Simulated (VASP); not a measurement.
An input for the unnamed code (written as the equivalent of a VASP run, and not itself run):

Unnamed-code input:
```yaml
crystal:
  lattice:
    - [4.2300780, 0.0000000, 0.0000000]
    - [-2.1150390, 3.6633550, 0.0000000]
    - [0.0000000, 0.0000000, 22.8850000]
  atoms:
    - { symbol: Cd, position: [0.0000000, 0.0000000, 0.4623730] }
    - { symbol: Cd, position: [0.0000000, 0.0000000, 0.7815160] }
    - { symbol: I, position: [0.3333330, 0.6666670, 0.2184840] }
    - { symbol: I, position: [0.6666670, 0.3333330, 0.3871230] }
    - { symbol: I, position: [0.3333330, 0.6666670, 0.5376230] }
    - { symbol: I, position: [0.6666670, 0.3333330, 0.7062660] }
kpoints:
  mp_grid: { grid: [7, 7, 1] }
hamiltonian:
  xc: pbe
  pseudopotentials: { kind: paw }
scf:
  occupations: { method: gaussian, width: 0.272 }
  max_iter: 100
output: { forces: true, stress: true, eigenvalues: true }
```

Task: Translate this input to VASP (INCAR, KPOINTS, POSCAR, choice of POTCAR).

Result: This is not unique; one that fits is 
**POSCAR**
```
CdI2
1
    4.2300780000     0.0000000000     0.0000000000
   -2.1150390000     3.6633550000     0.0000000000
    0.0000000000     0.0000000000    22.8850000000
Cd I
2 4
Direct
  0.0000000000   0.0000000000   0.4623730000
  0.0000000000   0.0000000000   0.7815160000
  0.3333330000   0.6666670000   0.2184840000
  0.6666670000   0.3333330000   0.3871230000
  0.3333330000   0.6666670000   0.5376230000
  0.6666670000   0.3333330000   0.7062660000
```

INCAR:
```
LREAL  =  F   # projection in real space or not
LMAXMIX  =  4   # l cut-off of mixed one-centre charges
ISMEAR  =  0   # Gaussian
PREC  =  Accurate
LASPH  =  T
LCHARG  =  F
NELM  =  100   # most electronic steps
ISIF  =  2   # forces and stress, cell fixed
SIGMA  =  0.272
ENCUT  =  300   # plane-wave cut-off (eV)
LWAVE  =  F
GGA  =  PE   # PBE
EDIFF  =  1E-6   # SCF stop (eV)
SYSTEM  =  CdI2
ALGO  =  Normal   # blocked Davidson
```

**KPOINTS**
```
Automatic mesh
0
Gamma
7 7 1
0 0 0
```

POTCAR, in this order: Cd I (PBE.64 set). Program: vasp_std.

The two are equivalent in intent, not identical: each code has its own PAW files, so the cut-off isn't converted (ENCUT is set for VASP's; basis.ecutwfc is left out, and the unnamed code then takes the one that its files recommend); the unnamed code stops its SCF on the density residual and VASP on the energy change (EDIFF).

The cell is a sheet with vacuum, built from a database entry that may be metastable or hypothetical.
